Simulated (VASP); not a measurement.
```xyz
4
Lattice="1.8135 -3.1411 0.0000 1.8135 3.1411 0.0000 0.0000 0.0000 5.4375" Properties=species:S:1:pos:R:3 pbc="T T T"
Mn     0.0000     0.0000     2.7188
Mn     0.0000     0.0000     0.0000
As     1.8135     1.0470     1.3594
As     1.8135    -1.0470     4.0781
```
Starting moments (μB, in the order of the record's atoms Mn Mn As As): 2.7 2.7 -0.1 -0.1.

These are rev-vdW-DF2, VASP's PBE PAW potentials (set 64) (plane waves; VASP) values and carry that method's errors. Numerical set-up: 520 eV cut-off, 11×11×7 Γ-centred mesh, tetrahedra with Blöchl corrections, potentials Mn_pv As.

For a metal the tetrahedron method with Blöchl corrections gives inexact stress and forces.

Predict the cell moment, energy per atom (σ→0), pressure, band gap (on the k-mesh) with the smallest direct gap where there is one.

The band gap (on the k-mesh) is none (metal, semimetal or under 0.01 eV) and the cell moment is 5.18 μB. The energy per atom (σ→0) is -4.987 eV/atom and the pressure is -1.15 GPa.

Give the moment on each site (PAW-sphere projection).

```tsv
site	moment (μB)
Mn1	2.64
Mn2	2.64
As3	-0.10
As4	-0.10
```

The compound is MnAs in the NiAs type structure. It was relaxed first, which changed the volume by -9 %.
